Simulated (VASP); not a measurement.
Output of a VASP run:

OSZICAR:
```
       N       E                     dE             d eps       ncg     rms          rms(c)
DAV:   1     0.226858187667E+03    0.22686E+03   -0.18764E+04  2699   0.522E+02
DAV:   2    -0.880916153499E+01   -0.23567E+03   -0.22999E+03  2562   0.192E+02
DAV:   3    -0.175987341192E+02   -0.87896E+01   -0.87134E+01  2517   0.311E+01
DAV:   4    -0.176902737294E+02   -0.91540E-01   -0.91360E-01  2440   0.274E+00
DAV:   5    -0.176913927098E+02   -0.11190E-02   -0.11182E-02  2435   0.260E-01    0.145E+02
DAV:   6     0.173272684839E+02    0.35019E+02   -0.15174E+02  2339   0.545E+01    0.435E+01
DAV:   7     0.209627195086E+02    0.36355E+01   -0.86021E+00  2338   0.103E+01    0.203E+01
DAV:   8     0.217284113692E+02    0.76569E+00   -0.22452E+00  2363   0.727E+00    0.301E+00
DAV:   9     0.217277894795E+02   -0.62189E-03   -0.43528E-02  2594   0.738E-01    0.124E+00
DAV:  10     0.217279567351E+02    0.16726E-03   -0.58950E-03  2388   0.282E-01    0.169E-01
DAV:  11     0.217280871860E+02    0.13045E-03   -0.58544E-04  2376   0.863E-02    0.103E-01
DAV:  12     0.217280913919E+02    0.42059E-05   -0.34927E-05  2639   0.245E-02    0.353E-02
DAV:  13     0.217280914766E+02    0.84698E-07   -0.20849E-06  1640   0.596E-03
   1 F= 0.21728091E+02 E0= 0.21734600E+02  d E =-.130176E-01
```

**OUTCAR**
```
------------------------ aborting loop because EDIFF is reached ----------------------------------------
  FORCE on cell =-STRESS in cart. coord.  units (eV):
  Direction    XX          YY          ZZ          XY          YZ          ZX
  --------------------------------------------------------------------------------------
  Total     -664.8842194   -664.8842194   -664.8842194      0.0000000     -0.0000000     -0.0000000
  in kB    -9948.4067324  -9948.4067324  -9948.4067324      0.0000000     -0.0000000     -0.0000000
  external PRESSURE =   -9948.4067324 kB  Pullay stress =       0.0000000 kB
  volume of cell :      107.08
      direct lattice vectors                 reciprocal lattice vectors
     4.748623000  0.000000000  0.000000000     0.210587364  0.000000000  0.000000000
     0.000000000  4.748623000  0.000000000     0.000000000  0.210587364  0.000000000
     0.000000000  0.000000000  4.748623000     0.000000000  0.000000000  0.210587364
 POSITION                                       TOTAL-FORCE (eV/Angst)
 -----------------------------------------------------------------------------------
      0.77127      1.60304      3.14558        -0.208666      0.208666     -0.208666
      1.60304      3.14558      0.77127         0.208666     -0.208666     -0.208666
      3.14558      0.77127      1.60304        -0.208666     -0.208666      0.208666
      3.97735      3.97735      3.97735         0.208666      0.208666      0.208666
      4.13410      2.98883      1.75979        -0.158068      0.158068     -0.158068
      2.98883      1.75979      4.13410         0.158068     -0.158068     -0.158068
      1.75979      4.13410      2.98883        -0.158068     -0.158068      0.158068
      0.61452      0.61452      0.61452         0.158068      0.158068      0.158068
 -----------------------------------------------------------------------------------
    total drift:                                0.000008      0.000006      0.000000
  FREE ENERGIE OF THE ION-ELECTRON SYSTEM (eV)
  ---------------------------------------------------
  free  energy   TOTEN  =        21.7280914766 eV

  energy  without entropy=       21.7411090865  energy(sigma->0) =       21.73460028
```
(Selected blocks of OUTCAR.)

File POSCAR:
```
SiRu
1
    4.7486230000     0.0000000000     0.0000000000
    0.0000000000     4.7486230000     0.0000000000
    0.0000000000     0.0000000000     4.7486230000
Si Ru
4 4
Direct
  0.1624200000   0.3375800000   0.6624200000
  0.3375800000   0.6624200000   0.1624200000
  0.6624200000   0.1624200000   0.3375800000
  0.8375800000   0.8375800000   0.8375800000
  0.8705900000   0.6294100000   0.3705900000
  0.6294100000   0.3705900000   0.8705900000
  0.3705900000   0.8705900000   0.6294100000
  0.1294100000   0.1294100000   0.1294100000
```

Problem. Write an INCAR and KPOINTS that could have produced this output.

Solution. This is not unique; one that fits is the input of the run itself, PBE GGA, plane waves, VASP's PBE PAW potentials (set 64).

File KPOINTS:
```
Automatic mesh
0
Gamma
7 7 7
0 0 0
```

**INCAR**
```
# general
SYSTEM =SiRu
PREC   =Accurate
ENCUT  =120
LREAL  =F
LASPH  =T

# electronic loop
EDIFF  =1E-6
NELM   =100
ALGO   =Normal
LMAXMIX=4

# smearing
ISMEAR =-1
SIGMA  =0.05

# functional
GGA    =PE

# ions
ISIF   =2

# output
LWAVE  =F
LCHARG =F
```

POTCAR, in this order: Si Ru_pv (PBE.64 set). Program: vasp_std.

At this cut-off the stress carries a Pulay error, which pulls relaxed volumes low.

The structure comes from a computed database's SiRu entry; how it stands against other phases isn't given here. The cell was not relaxed at this level. The run is one of a series of settings (ENCUT = 120 against the base run), some of them coarse on purpose.
